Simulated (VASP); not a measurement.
These are LDA (Ceperley-Alder, Perdew-Zunger), VASP's LDA PAW potentials (set 64) (plane waves; VASP) values and carry that method's errors.

The input files of a VASP run:

INCAR:
```
ALGO = Normal
CSHIFT = 0.1
EDIFF = 1E-7
ENCUT = 520
ISMEAR = 0
LASPH = .TRUE.
LCHARG = .FALSE.
LOPTICS = .TRUE.
LREAL = .FALSE.
LWAVE = .FALSE.
NBANDS = 36
NEDOS = 1001
NELM = 100
PREC = Accurate
SIGMA = 0.01
SYSTEM = BeO
```

File POSCAR:
```
BeO
1
    1.3334636296    -2.3096271512     0.0000000000
    1.3334636296     2.3096271512     0.0000000000
    0.0000000000     0.0000000000     4.3298637382
Be O
2 2
Direct
  0.6666670000   0.3333330000   0.5000607710
  0.3333330000   0.6666670000   0.0000607710
  0.6666670000   0.3333330000   0.8779392290
  0.3333330000   0.6666670000   0.3779392290
```

### KPOINTS
```
Automatic
0
gamma
 12 12 7
```

POTCAR, in this order: Be O (LDA.64 set). Program: vasp_std.

Problem. What will the output report for the number of irreducible k-points (NKPTS), largest plane-wave count, number of space-group operations, FFT grid (NGX, NGY, NGZ)?

Solution. 
```
Quantity                                      Result
--------------------------------------  ------------
number of irreducible k-points (NKPTS)            76
largest plane-wave count                         744
number of space-group operations                  12
FFT grid (NGX, NGY, NGZ)                20 × 20 × 32
```

The compound is BeO in the wurtzite structure. It was relaxed first.
